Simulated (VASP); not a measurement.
Here is a VASP 6.6.1 calculation.

File INCAR:

```
SYSTEM = MoSeS
ALGO = Fast ; EDIFF = 1E-6
ENCUT = 520 ; GGA = PS
ISIF = 2 ; ISMEAR = 0
IVDW = 12 ; KPAR = 2
LASPH = .TRUE. ; LCHARG = .FALSE.
LMAXMIX = 4 ; LREAL = .FALSE.
LWAVE = .FALSE. ; NELM = 80
PREC = Accurate ; SIGMA = 0.02
```

Contents of KPOINTS:

```
k-points
0
G
  3 3 1
  0 0 0
```

Contents of POSCAR:

```
MoSeS                                   
1.0
    3.1796093548      0.0000000002      0.0000000000
   -1.5898046870      2.7536224866     -0.0000000000
    0.0000000000     -0.0000000000     12.3796989362
  Mo              Se              S             
     2     2     2
Direct
     0.6666666699999979    0.3333333300000021    0.2405633425139374
     0.3333333300000021    0.6666666699999979    0.7594366574860624
     0.6666666699999979    0.3333333300000021    0.6228255780506521
     0.3333333300000021    0.6666666699999979    0.3771744219493480
     0.6666666699999979    0.3333333300000021    0.8818478902590786
     0.3333333300000021    0.6666666699999979    0.1181521097409213
```

File KPOINTS_OPT:

```
path GMKGALHA,LM,KH
10
line-mode
reciprocal
 0.0000000000  0.0000000000  0.0000000000  G
 0.5000000000  0.0000000000  0.0000000000  M

 0.5000000000  0.0000000000  0.0000000000  M
 0.3333333333  0.3333333333  0.0000000000  K

 0.3333333333  0.3333333333  0.0000000000  K
 0.0000000000  0.0000000000  0.0000000000  G

 0.0000000000  0.0000000000  0.0000000000  G
 0.0000000000  0.0000000000  0.5000000000  A

 0.0000000000  0.0000000000  0.5000000000  A
 0.5000000000  0.0000000000  0.5000000000  L

 0.5000000000  0.0000000000  0.5000000000  L
 0.3333333333  0.3333333333  0.5000000000  H

 0.3333333333  0.3333333333  0.5000000000  H
 0.0000000000  0.0000000000  0.5000000000  A

 0.5000000000  0.0000000000  0.5000000000  L
 0.5000000000  0.0000000000  0.0000000000  M

 0.3333333333  0.3333333333  0.0000000000  K
 0.3333333333  0.3333333333  0.5000000000  H
```

Potentials or basis: VASP PAW PBE potentials, release 64 (Mo_sv, Se, S).

The run is started by

```bash
$ cat potpaw_PBE.64/Mo_sv/POTCAR potpaw_PBE.64/Se/POTCAR potpaw_PBE.64/S/POTCAR > POTCAR
$ mpirun -np 2 vasp_std > vasp.out
```

**Question.** What does it give for the largest force?

**Answer.** 0.008 eV/Å.

**Question.** Predict the band gap along the path.

**Answer.** 0.57 eV, indirect (least direct gap 1.63 eV).

**Question.** Predict the pressure.

**Answer.** 0.0 GPa.

Forces on the atoms (eV/Å):
```
Mo   0.000  0.000 -0.001
Mo   0.000  0.000  0.001
Se   0.000  0.000 -0.008
Se   0.000  0.000  0.008
S    0.000  0.000 -0.008
S    0.000  0.000  0.008
```

Caveat: the k mesh is coarse (spacing up to 0.76 Å⁻¹), so the values aren't converged; the PAW data sets were made with another functional, which shifts forces and pressure a little.

Timing: the PBEsol+D3(BJ) band structure behind this (6 atoms in its input) took 71 s on 2 MPI ranks of AMD EPYC 9R45 (Zen 5). The host was shared, so the time is rough.
